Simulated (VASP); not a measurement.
Level of theory: PBE GGA with D3 dispersion (Becke-Johnson damping), VASP's PBE PAW potentials (set 64) (plane waves; VASP 6.6.1).

Input for VASP

**INCAR**
```
SYSTEM = Bi2Se3 bilayer
PREC = Normal
ENCUT = 400
EDIFF = 1E-5
NELM = 100
ALGO = Normal
LREAL = .FALSE.
LASPH = .TRUE.
ISMEAR = 0
SIGMA = 0.05
GGA = PE
IVDW = 12
LMAXMIX = 4
LWAVE = .TRUE.
LCHARG = .FALSE.
NELMIN = 4
IBRION = 2
ISIF = 4
NSW = 50
EDIFFG = -0.03
```

File POSCAR:
```
Bi2Se3 bilayer
1.0
  4.1402155568   0.0000000000   0.0000000000
 -2.0701077784   3.5855316777   0.0000000000
  0.0000000000   0.0000000000  32.4918251448
Bi Se
4 6
Direct
  0.3333330000   0.6666670000   0.2934770000
  0.0000000000   0.0000000000   0.5872510000
  0.0000000000   0.0000000000   0.4127490000
  0.6666670000   0.3333330000   0.7065230000
  0.0000000000   0.0000000000   0.2461790000
  0.6666670000   0.3333330000   0.3531130000
  0.3333330000   0.6666670000   0.4600470000
  0.6666670000   0.3333330000   0.5399530000
  0.3333330000   0.6666670000   0.6468870000
  0.0000000000   0.0000000000   0.7538210000
```

**KPOINTS**
```
Automatic
0
Gamma
  12 12 1
```

POTCAR, in this order: Bi_d Se (PBE.64 set). Program: vasp_std.

Output of the run:

### OSZICAR
```
       N       E                     dE             d eps       ncg     rms          rms(c)
DAV:   1     0.867956809782E+03    0.86796E+03   -0.39085E+04  2598   0.127E+03
DAV:   2     0.618630163997E+02   -0.80609E+03   -0.78620E+03  2490   0.349E+02
DAV:   3    -0.371520259169E+02   -0.99015E+02   -0.96549E+02  2651   0.148E+02
DAV:   4    -0.417370406832E+02   -0.45850E+01   -0.45357E+01  2552   0.331E+01
DAV:   5    -0.419643647210E+02   -0.22732E+00   -0.22692E+00  3011   0.677E+00    0.725E+00
DAV:   6    -0.403009022444E+02    0.16635E+01   -0.37120E+00  2695   0.845E+00    0.448E+00
DAV:   7    -0.403198324222E+02   -0.18930E-01   -0.98767E-01  2748   0.340E+00    0.215E+00
DAV:   8    -0.403432076173E+02   -0.23375E-01   -0.15898E-01  2867   0.216E+00    0.700E-01
DAV:   9    -0.403375701168E+02    0.56375E-02   -0.38134E-02  2796   0.143E+00    0.325E-01
DAV:  10    -0.403360742753E+02    0.14958E-02   -0.87522E-03  2835   0.718E-01    0.166E-01
DAV:  11    -0.403365426505E+02   -0.46838E-03   -0.57106E-03  2540   0.384E-01    0.762E-02
DAV:  12    -0.403366818161E+02   -0.13917E-03   -0.11657E-03  2851   0.144E-01    0.546E-02
DAV:  13    -0.403367553728E+02   -0.73557E-04   -0.93840E-05  2252   0.112E-01    0.268E-02
DAV:  14    -0.403368524241E+02   -0.97051E-04   -0.84143E-05  2124   0.526E-02    0.929E-03
DAV:  15    -0.403368779603E+02   -0.25536E-04   -0.14455E-05  1364   0.241E-02    0.731E-03
DAV:  16    -0.403369017558E+02   -0.23795E-04   -0.34718E-06  1276   0.127E-02    0.433E-03
DAV:  17    -0.403369319571E+02   -0.30201E-04   -0.22917E-06  1356   0.104E-02    0.166E-03
DAV:  18    -0.403369590224E+02   -0.27065E-04   -0.23279E-06  1316   0.851E-03    0.180E-03
DAV:  19    -0.403369833882E+02   -0.24366E-04   -0.17875E-06  1364   0.542E-03    0.108E-03
DAV:  20    -0.403369906588E+02   -0.72705E-05   -0.61868E-07  1164   0.394E-03
   1 F= -.43927980E+02 E0= -.43927980E+02  d E =-.439280E+02
       N       E                     dE             d eps       ncg     rms          rms(c)
DAV:   1    -0.403374368234E+02   -0.45344E-03   -0.53244E+00  2349   0.842E+00    0.401E-01
DAV:   2    -0.403541053300E+02   -0.16669E-01   -0.20384E-01  3072   0.256E+00    0.199E-01
DAV:   3    -0.403539005711E+02    0.20476E-03   -0.38350E-03  2658   0.322E-01    0.119E-01
DAV:   4    -0.403536740713E+02    0.22650E-03   -0.36849E-04  2890   0.135E-01    0.647E-02
DAV:   5    -0.403535812521E+02    0.92819E-04   -0.27369E-04  2697   0.127E-01    0.257E-02
DAV:   6    -0.403535841463E+02   -0.28942E-05   -0.93848E-05  2498   0.894E-02
   2 F= -.43945740E+02 E0= -.43945740E+02  d E =-.177595E-01
       N       E                     dE             d eps       ncg     rms          rms(c)
DAV:   1    -0.403523341567E+02    0.12471E-02   -0.82599E-01  2339   0.330E+00    0.164E-01
DAV:   2    -0.403547427816E+02   -0.24086E-02   -0.29952E-02  3070   0.996E-01    0.802E-02
DAV:   3    -0.403547198824E+02    0.22899E-04   -0.65369E-04  2699   0.131E-01    0.447E-02
DAV:   4    -0.403546894606E+02    0.30422E-04   -0.54509E-05  2257   0.512E-02    0.242E-02
DAV:   5    -0.403546783160E+02    0.11145E-04   -0.41123E-05  2235   0.547E-02    0.100E-02
DAV:   6    -0.403546805311E+02   -0.22151E-05   -0.16716E-05  1593   0.390E-02
   3 F= -.43947287E+02 E0= -.43947287E+02  d E =-.193067E-01
       N       E                     dE             d eps       ncg     rms          rms(c)
DAV:   1    -0.403546953544E+02   -0.17038E-04   -0.40753E-03  2346   0.233E-01    0.110E-02
DAV:   2    -0.403547104482E+02   -0.15094E-04   -0.14620E-04  2940   0.724E-02    0.601E-03
DAV:   3    -0.403547123974E+02   -0.19491E-05   -0.22137E-06  1138   0.119E-02    0.426E-03
DAV:   4    -0.403547163872E+02   -0.39899E-05   -0.10621E-06  1134   0.746E-03
   4 F= -.43947291E+02 E0= -.43947291E+02  d E =-.193107E-01
       N       E                     dE             d eps       ncg     rms          rms(c)
DAV:   1    -0.403549667032E+02   -0.25431E-03   -0.41405E-02  2324   0.791E-01    0.779E-02
DAV:   2    -0.403549860617E+02   -0.19359E-04   -0.22980E-03  3223   0.318E-01    0.476E-02
DAV:   3    -0.403549312501E+02    0.54812E-04   -0.13232E-04  2612   0.899E-02    0.216E-02
DAV:   4    -0.403549201268E+02    0.11123E-04   -0.49526E-05  2252   0.581E-02    0.744E-03
DAV:   5    -0.403549196319E+02    0.49495E-06   -0.16242E-05  1602   0.443E-02
   5 F= -.43947539E+02 E0= -.43947539E+02  d E =-.247795E-03
```

### OUTCAR
```
------------------------ aborting loop because EDIFF is reached ----------------------------------------
 Edisp (eV)   -3.59262
  FORCE on cell =-STRESS in cart. coord.  units (eV):
  Direction    XX          YY          ZZ          XY          YZ          ZX
  --------------------------------------------------------------------------------------
  Total      -0.08200    -0.08200     0.04820    -0.00000     0.00000     0.00000
  in kB      -0.27237    -0.27237     0.16011    -0.00000     0.00000     0.00000
  external pressure =       -0.13 kB  Pullay stress =        0.00 kB
  volume of cell :      482.34
      direct lattice vectors                 reciprocal lattice vectors
     4.134567579 -0.000000000  0.000000000     0.241863262  0.139639826 -0.000000000
    -2.067283789  3.580640384 -0.000000000     0.000000000  0.279279652  0.000000000
     0.000000000 -0.000000000 32.580655951    -0.000000000  0.000000000  0.030693059
 POSITION                                       TOTAL-FORCE (eV/Angst)
 -----------------------------------------------------------------------------------
     -0.00000      2.38709      9.57771         0.000000     -0.000000     -0.007983
      0.00000     -0.00000     19.15076        -0.000000      0.000000     -0.014458
     -2.06728      3.58064     13.42990         0.000000     -0.000000      0.014458
      2.06729      1.19355     23.00295        -0.000000      0.000000      0.007983
      0.00000     -0.00000      8.00427        -0.000000      0.000000     -0.013528
      2.06729      1.19355     11.50615         0.000000     -0.000000      0.004603
     -0.00000      2.38709     15.00806         0.000000      0.000000      0.025949
      2.06729      1.19355     17.57260        -0.000000     -0.000000     -0.025949
     -0.00000      2.38709     21.07451        -0.000000      0.000000     -0.004603
      0.00000     -0.00000     24.57638         0.000000     -0.000000      0.013528
 -----------------------------------------------------------------------------------
    total drift:                                0.000000      0.000000      0.000000
  FREE ENERGIE OF THE ION-ELECTRON SYSTEM (eV)
  ---------------------------------------------------
  free  energy   TOTEN  =       -43.9475387422 eV

  energy  without entropy=      -43.9475387422  energy(sigma->0) =      -43.94753874

 reached required accuracy - stopping structural energy minimisation
```
(Selected blocks of OUTCAR.)

CONTCAR:
```
Bi2Se3 bilayer
   1.00000000000000
     4.1345675785651599   -0.0000000000000000    0.0000000000000000
    -2.0672837892825799    3.5806403841845467   -0.0000000000000000
     0.0000000000000000   -0.0000000000000000   32.5806559508086480
  Bi              Se
     4     6
Direct
     0.3333330000000032    0.6666669999999968    0.2939691013913591
     0.0000000000000000    0.0000000000000000    0.5877953106193762
     0.0000000000000000    1.0000000000000000    0.4122046893806239
     0.6666669999999968    0.3333330000000032    0.7060308986086409
     0.0000000000000000    0.0000000000000000    0.2456756630605848
     0.6666669999999968    0.3333330000000032    0.3531589108397886
     0.3333330000000032    0.6666669999999968    0.4606431462243223
     0.6666669999999968    0.3333330000000032    0.5393568537756778
     0.3333330000000032    0.6666669999999968    0.6468410891602114
     0.0000000000000000    0.0000000000000000    0.7543243369394153
```

The cell is a sheet with vacuum, built from Bi2Se3 (tetradymite).
